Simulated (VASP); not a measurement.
```xyz
3
Lattice="1.5080 -2.6119 0.0000 1.5080 2.6119 0.0000 0.0000 0.0000 3.3431" Properties=species:S:1:pos:R:3 pbc="T T T"
Al     0.0000     0.0000     0.0000
B      1.5080     0.8706     1.6716
B      1.5080    -0.8706     1.6716
```

Calculation: vdW-DF2, VASP's PBE PAW potentials (set 64) (plane waves; VASP). Run with 520 eV cut-off, 13×13×10 Γ-centred mesh, tetrahedra with Blöchl corrections, potentials Al B.

Problem. Tabulate the total density of states (states/eV per cell) against energy (eV; zero at the valence-band maximum or, without a gap, the Fermi level).

Solution. 
(E (eV), DOS (states/eV)): (-9.98, 0.52); (-9.38, 0.54); (-8.90, 0.61); (-8.30, 0.69); (-7.70, 0.71); (-7.22, 0.62); (-6.62, 0.92); (-6.02, 0.77); (-5.54, 0.89); (-4.94, 0.91); (-4.34, 1.13); (-3.86, 1.10); (-3.26, 0.83); (-2.66, 0.70); (-2.18, 0.64); (-1.58, 0.48); (-0.98, 0.29); (-0.50, 0.33); (0.10, 0.43); (0.70, 0.52); (1.18, 0.60); (1.78, 0.52); (2.38, 0.76); (2.86, 1.40); (3.46, 1.19)
Within 2 eV below the Fermi level the largest weight inside VASP's projection spheres is B p, then Al s.

The compound is AlB2 in the AlB2 type structure. It was relaxed first. The electron count is odd and the run is not spin-polarised, which forces a metal.
